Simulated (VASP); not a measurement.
Input for VASP

INCAR:
```
SYSTEM = TiS2
PREC = Accurate
ENCUT = 400
EDIFF = 1E-6
NELM = 100
ALGO = Normal
LREAL = .FALSE.
LASPH = .TRUE.
ISMEAR = 1
SIGMA = 0.1
GGA = PE
LMAXMIX = 4
LWAVE = .FALSE.
LCHARG = .FALSE.
ISIF = 2
ICHARG = 11
```

File KPOINTS:
```
Automatic mesh
0
Gamma
8 8 4
0 0 0
```

### POSCAR
```
TiS2
1
    1.7391000000    -3.0122100000     0.0000000000
    1.7391000000     3.0122100000     0.0000000000
    0.0000000000     0.0000000000     5.8140000000
Ti S
1 2
Direct
  0.0000000000   0.0000000000   0.0000000000
  0.3333330000   0.6666670000   0.2500000000
  0.6666670000   0.3333330000   0.7500000000
```

POTCAR, in this order: Ti_sv S (PBE.64 set). Program: vasp_std.

The resulting files:

standard output:
```
 POSCAR found type information on POSCAR TiS
 POSCAR found :  2 types and       3 ions
 Reading from existing POTCAR
 Reading from existing POTCAR
 LDA part: xc-table for (Slater+PW92), standard interpolation
 WARNING: stress and forces are not correct
 POSCAR, INCAR and KPOINTS ok, starting setup
 WAVECAR not read
 WARNING: CHGCAR is incomplete

 -----------------------------------------------------------------------------
|                                                                             |
|     EEEEEEE  RRRRRR   RRRRRR   OOOOOOO  RRRRRR      ###     ###     ###     |
|     E        R     R  R     R  O     O  R     R     ###     ###     ###     |
|     E        R     R  R     R  O     O  R     R     ###     ###     ###     |
|     EEEEE    RRRRRR   RRRRRR   O     O  RRRRRR       #       #       #      |
|     E        R   R    R   R    O     O  R   R                               |
|     E        R    R   R    R   O     O  R    R      ###     ###     ###     |
|     EEEEEEE  R     R  R     R  OOOOOOO  R     R     ###     ###     ###     |
|                                                                             |
|     ICHARG>10                                                               |
|                                                                             |
|       ---->  I REFUSE TO CONTINUE WITH THIS SICK JOB ... BYE!!! <----       |
|                                                                             |
 -----------------------------------------------------------------------------
```

Q: Read the log: what went wrong, and how is it fixed?

A: The cause: ICHARG = 11 asks for a fixed density, but there is no CHGCAR. VASP stops with an error: ERROR: charge density could not be read from file CHGCAR for ICHARG>10 ----> I REFUSE TO CONTINUE WITH THIS SICK JOB ... BYE!!! <---- To mend it, run self-consistently first and keep its CHGCAR, or remove ICHARG. The plain static run on this cell (PBE GGA, plane waves, VASP's PBE PAW potentials (set 64)) converges, and its OSZICAR ends with
```
   1 F= -.19870630E+02 E0= -.19870890E+02  d E =0.777425E-03
```

The compound is TiS2 in the 1T layered structure. The cell was not relaxed at this level.
